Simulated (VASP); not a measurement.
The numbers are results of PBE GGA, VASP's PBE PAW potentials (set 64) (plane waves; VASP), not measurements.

A VASP calculation is set up with these files.

POSCAR:
```
N in layer 6 of a Ge(100) film
8.145870
  1.0000000000   0.0000000000   0.0000000000
  0.0000000000   1.0000000000   0.0000000000
  0.0000000000   0.0000000000   3.8451387022
Ge N H
43 1 16
Cart
  0.0002457864   0.0000883213   1.0433680057
  0.2498286562   0.0003034491   1.2180560853
  0.2500049021   0.2508224976   1.3938812973
  0.0069509723   0.2429937353   1.5791625875
  0.0290162925   0.9999629297   1.7731521983
  0.2497585660   0.2215684714   2.0715080867
  0.0070945252   0.2428565011   2.2661601703
  0.9998284682   0.0001293208   2.4525070945
  0.2498987574   0.9998324723   2.6271932619
  0.2499119309   0.2495934247   2.8011789246
  0.9966103203   0.5001836268   1.0529055035
  0.2503464684   0.5003262143   1.2193459202
  0.2500954879   0.7495516642   1.3942163989
  0.0069015297   0.7571497753   1.5791370093
  0.9998003938   0.4998299291   1.7440325157
  0.2499474639   0.4998052399   1.9184304403
  0.2499865912   0.7784144032   2.0716880185
  0.0068438299   0.7571790398   2.2662527981
  0.0089209414   0.4998182021   2.4373655801
  0.2498335489   0.4998787752   2.6264953577
  0.2503222354   0.7503550381   2.8017068941
  0.4995308607   0.0001246818   1.0433780646
  0.7499411137   0.0002915310   1.2183721211
  0.7499293311   0.2404190526   1.4074305030
  0.4932270930   0.2428885992   1.5793315229
  0.4721733672   0.9999202365   1.7732879709
  0.7505622571   0.0001487730   1.9243730191
  0.7502521799   0.2495535740   2.1013310829
  0.4928481376   0.2427608747   2.2658117669
  0.5002706921   0.0000233267   2.4520821175
  0.7502828131   0.9999765789   2.6271158300
  0.7497820365   0.2541404532   2.7920439475
  0.5034566252   0.5002074972   1.0529445440
  0.7499503664   0.5003200307   1.2364729873
  0.7499552775   0.7598498951   1.4072879617
  0.4933983899   0.7574276996   1.5791884949
  0.5003956011   0.5000238813   1.7440854563
  0.7503622755   0.5000847003   1.9235988481
  0.7503149668   0.7507014557   2.1011105461
  0.4930730204   0.7573693575   2.2658585930
  0.4912367541   0.4998885567   2.4374152508
  0.7502424147   0.4998820530   2.6097096889
  0.7504475784   0.7459329185   2.7923279233
  0.2505560025   0.9998203602   1.9230050341
  0.9998223316   0.1500780401   0.9265248989
  0.9997981104   0.8498508621   0.9265652071
  0.4005927353   0.2500162309   2.9184910303
  0.0993557130   0.2499888528   2.9180953217
  0.9924731044   0.6488361000   0.9351209941
  0.9925851110   0.3512251004   0.9354018999
  0.4007436129   0.7499286387   2.9185060879
  0.0994627391   0.7499600340   2.9183127604
  0.5000217111   0.1501053975   0.9265953296
  0.5000282467   0.8497625739   0.9265054483
  0.8989675293   0.2567466504   2.9111019726
  0.6007844911   0.2568661340   2.9108982337
  0.5073859694   0.6488378050   0.9347439121
  0.5072846760   0.3512655661   0.9349488330
  0.8990724589   0.7433666519   2.9110601913
  0.6009676375   0.7432212437   2.9108917627
```

**INCAR**
```
# general
SYSTEM  = N in layer 6 of a Ge(100) film
PREC    = Normal
ENCUT   = 450
LREAL   = Auto   # projection in real space or not
LASPH   = .TRUE.
SYMPREC = 1E-4

# electronic loop
EDIFF   = 1E-6   # SCF stop (eV)
NELM    = 100   # most electronic steps
NELMIN  = 4
ALGO    = Normal
LMAXMIX = 4

# smearing
ISMEAR  = 0   # Gaussian
SIGMA   = 0.05   # width (eV)

# functional
GGA     = PE

# spin
ISPIN   = 2   # spin-polarised
MAGMOM  = 60*0.0167
NUPDOWN = 1

# output
LWAVE   = .FALSE.
LCHARG  = .FALSE.
LORBIT  = 11   # lm-projected
LVHAR   = .TRUE.

# other
LDIPOL  = .TRUE.
IDIPOL  = 3
DIPOL   = 0.5 0.5 0.5
```

### KPOINTS
```
Automatic mesh
0
Gamma
3 3 1
0 0 0
```

POTCAR, in this order: Ge N H (PBE.64 set). Program: vasp_std. Read from the step before: WAVECAR.

The resulting files:

**OSZICAR**
```
       N       E                     dE             d eps       ncg     rms          rms(c)
DAV:   1    -0.247936049968E+03   -0.24794E+03   -0.14392E-04  3840   0.629E-02    0.115E-02
DAV:   2    -0.247936033970E+03    0.15998E-04   -0.25072E-04  3672   0.106E-01    0.112E-02
DAV:   3    -0.247936005246E+03    0.28724E-04   -0.49268E-05  3336   0.489E-02    0.257E-03
DAV:   4    -0.247936004856E+03    0.38989E-06   -0.12101E-05  3232   0.798E-03    0.203E-03
DAV:   5    -0.247936004796E+03    0.59361E-07   -0.18111E-06  2032   0.341E-03
   1 F= -.24793600E+03 E0= -.24793075E+03  d E =-.105127E-01  mag=     1.0000
```

### OUTCAR
```
------------------------ aborting loop because EDIFF is reached ----------------------------------------
  FORCE on cell =-STRESS in cart. coord.  units (eV):
  Direction    XX          YY          ZZ          XY          YZ          ZX
  --------------------------------------------------------------------------------------
  Total        4.4525836      4.6440956     -7.5957592     -0.0204263     -0.0221370     -0.0908569
  in kB        3.4324027      3.5800352     -5.8554104     -0.0157462     -0.0170650     -0.0700397
  external PRESSURE =       0.3856758 kB  Pullay stress =       0.0000000 kB
  volume of cell :     2078.38
      direct lattice vectors                 reciprocal lattice vectors
     8.145870000  0.000000000  0.000000000     0.122761596  0.000000000  0.000000000
     0.000000000  8.145870000  0.000000000     0.000000000  0.122761596  0.000000000
     0.000000000  0.000000000 31.322000000     0.000000000  0.000000000  0.031926441
 POSITION                                       TOTAL-FORCE (eV/Angst)
 -----------------------------------------------------------------------------------
      0.00200      0.00072      8.49914         0.016065     -0.009966      0.137148
      2.03507      0.00247      9.92213         0.002545     -0.013753     -0.088858
      2.03651      2.04317     11.35438         0.008071     -0.078453      0.087039
      0.05662      1.97940     12.86365        -0.026802      0.019002      0.023593
      0.23636      8.14557     14.44387         0.043893      0.002025      0.020918
      2.03450      1.80487     16.87424         0.016862     -0.048926     -0.002241
      0.05779      1.97828     18.45985        -0.043786     -0.024047     -0.030359
      8.14447      0.00105     19.97780         0.044952     -0.013483     -0.106767
      2.03564      8.14451     21.40077         0.021326      0.008309      0.124347
      2.03575      2.03316     22.81804         0.037558      0.001565      0.018094
      8.11826      4.07443      8.57683        -0.086308     -0.003108      0.227157
      2.03929      4.07559      9.93263        -0.017336      0.009357     -0.059239
      2.03725      6.10575     11.35711         0.005580      0.089585      0.059887
      0.05622      6.16764     12.86344        -0.026000     -0.043285      0.036181
      8.14424      4.07155     14.20666         0.005358      0.014392      0.021118
      2.03604      4.07135     15.62728         0.013597      0.017916     -0.024009
      2.03636      6.34086     16.87570        -0.003975      0.029650     -0.020839
      0.05575      6.16788     18.46060        -0.024458      0.015762     -0.032001
      0.07267      4.07145     19.85446         0.029231      0.006379      0.001606
      2.03511      4.07195     21.39509         0.016726      0.014395      0.051813
      2.03909      6.11229     22.82234        -0.020363     -0.009008     -0.071278
      4.06911      0.00102      8.49922        -0.016129     -0.027921      0.137294
      6.10892      0.00237      9.92470        -0.003322     -0.002693     -0.100964
      6.10883      1.95842     11.46475         0.009405      0.013399      0.008483
      4.01776      1.97854     12.86503         0.007967      0.035687      0.014149
      3.84626      8.14522     14.44497        -0.066976      0.010638      0.022477
      6.11398      0.00121     15.67569         0.019587     -0.002322      0.083148
      6.11146      2.03283     17.11717        -0.009939     -0.059292     -0.051325
      4.01468      1.97750     18.45701         0.044852      0.000233     -0.009822
      4.07514      0.00019     19.97434        -0.047416     -0.002514     -0.051573
      6.11171      8.14568     21.40014        -0.019500     -0.000961     -0.002954
      6.10763      2.07020     22.74363         0.024910     -0.014447      0.002832
      4.10109      4.07463      8.57715         0.103626     -0.012469      0.163119
      6.10900      4.07554     10.07215         0.006742     -0.006520     -0.031241
      6.10904      6.18964     11.46358         0.007829     -0.003751      0.009385
      4.01916      6.16991     12.86386         0.011844     -0.048024      0.031294
      4.07616      4.07313     14.20709        -0.006495      0.007478      0.029378
      6.11235      4.07362     15.66939        -0.006028      0.000258     -0.010085
      6.11197      6.11512     17.11537        -0.014127      0.045385     -0.044376
      4.01651      6.16943     18.45739         0.041923     -0.005894     -0.019256
      4.00155      4.07203     19.85487        -0.034191      0.012237     -0.013204
      6.11138      4.07197     21.25836        -0.006582      0.011919     -0.051290
      6.11305      6.07627     22.74594        -0.045762     -0.000752     -0.040594
      2.04100      8.14441     15.66455        -0.013932      0.000206     -0.022171
      8.14442      1.22252      7.54735        -0.005437      0.047319     -0.021357
      8.14423      6.92277      7.54768        -0.005084     -0.030170     -0.006753
      3.26318      2.03660     23.77365        -0.037947      0.003307     -0.047953
      0.80934      2.03638     23.77043         0.000168      0.002819     -0.021698
      8.08456      5.28533      7.61737        -0.022428      0.112200     -0.024815
      8.08547      2.86103      7.61966        -0.022454     -0.106936     -0.017967
      3.26441      6.10882     23.77377         0.009949     -0.003687     -0.009528
      0.81021      6.10908     23.77220         0.012013     -0.003187     -0.021480
      4.07311      1.22274      7.54793         0.002591      0.052196     -0.025205
      4.07317      6.92206      7.54719         0.002141     -0.016532      0.003329
      7.32287      2.09142     23.71346         0.006925      0.031423     -0.076649
      4.89391      2.09240     23.71180        -0.035542      0.031019     -0.060025
      4.13310      5.28535      7.61430         0.020229      0.093661     -0.002777
      4.13228      2.86136      7.61597         0.020396     -0.083283      0.007538
      7.32373      6.05537     23.71312         0.066089     -0.032978     -0.029507
      4.89540      6.05418     23.71175        -0.012627     -0.031357     -0.071167
 -----------------------------------------------------------------------------------
    total drift:                                0.089505      0.019258      0.279769
  FREE ENERGIE OF THE ION-ELECTRON SYSTEM (eV)
  ---------------------------------------------------
  free  energy   TOTEN  =      -247.9360047963 eV

  energy  without entropy=     -247.9254921159  energy(sigma->0) =     -247.93074846

 total charge

# of ion       s       p       d       tot
------------------------------------------
    1        1.102   1.362   0.081   2.545
    2        1.121   1.234   0.053   2.408
    3        1.128   1.220   0.056   2.404
    4        1.135   1.196   0.053   2.384
    5        1.151   1.061   0.063   2.275
    6        1.150   1.060   0.063   2.273
    7        1.135   1.196   0.053   2.384
    8        1.128   1.220   0.056   2.404
    9        1.121   1.239   0.054   2.414
   10        1.102   1.358   0.080   2.541
   11        1.103   1.365   0.081   2.549
   12        1.122   1.246   0.055   2.422
   13        1.128   1.220   0.056   2.404
   14        1.135   1.195   0.053   2.383
   15        1.133   1.217   0.055   2.405
   16        1.147   1.165   0.050   2.362
   17        1.150   1.059   0.063   2.273
   18        1.135   1.194   0.053   2.383
   19        1.136   1.182   0.052   2.370
   20        1.123   1.230   0.052   2.405
   21        1.102   1.359   0.080   2.541
   22        1.102   1.361   0.081   2.544
   23        1.122   1.233   0.052   2.408
   24        1.136   1.183   0.053   2.371
...
```
(Selected blocks of OUTCAR.)

### OUTCAR
```
 val. band max:       -0.0672983393   @ k =  -0.3333   0.3333   0.0000

 cond. band min:      -0.5646870934   @ k =   0.0000   0.3333   0.0000


 Fermi energy:        -0.0466637423

 spin component 1

 k-point     1 :       0.0000    0.0000    0.0000
  band No.  band energies     occupation
      1     -15.6251      1.00000
      2     -12.4075      1.00000
      3     -12.2910      1.00000
      4     -11.6949      1.00000
      5     -11.2092      1.00000
      6     -10.9319      1.00000
      7     -10.9232      1.00000
      8     -10.8768      1.00000
      9     -10.8739      1.00000
     10     -10.8037      1.00000
     11     -10.7979      1.00000
     12     -10.7590      1.00000
     13     -10.7558      1.00000
     14     -10.6769      1.00000
     15     -10.4457      1.00000
     16     -10.1425      1.00000
     17     -10.1303      1.00000
     18      -9.6214      1.00000
     19      -9.5010      1.00000
     20      -9.3242      1.00000
     21      -9.3104      1.00000
     22      -9.0819      1.00000
     23      -9.0783      1.00000
     24      -8.9709      1.00000
     25      -8.9580      1.00000
     26      -8.9506      1.00000
     27      -8.9436      1.00000
     28      -8.9372      1.00000
     29      -8.9134      1.00000
     30      -8.4440      1.00000
     31      -7.7824      1.00000
     32      -7.7197      1.00000
     33      -7.6191      1.00000
     34      -7.6161      1.00000
     35      -7.4267      1.00000
     36      -7.3603      1.00000
     37      -7.2411      1.00000
     38      -7.1611      1.00000
     39      -7.1189      1.00000
     40      -7.1166      1.00000
     41      -6.9304      1.00000
     42      -6.0296      1.00000
     43      -6.0227      1.00000
     44      -5.9908      1.00000
     45      -5.8730      1.00000
     46      -5.8651      1.00000
     47      -4.8724      1.00000
     48      -4.8687      1.00000
     49      -4.7969      1.00000
...
```

This is a single-point run on a geometry that is not fully relaxed: forces reach 0.24 eV/Å.  NUPDOWN holds the total moment at 1 μB, so each spin is filled to its own level. The lowest empty states then lie below the highest filled ones, so this moment need not be that of the ground state, and the printed band edges give no gap.  At this cut-off the stress carries a Pulay error, which pulls relaxed volumes low.

The cell is a thin slab with vacuum, built from Ge (diamond).
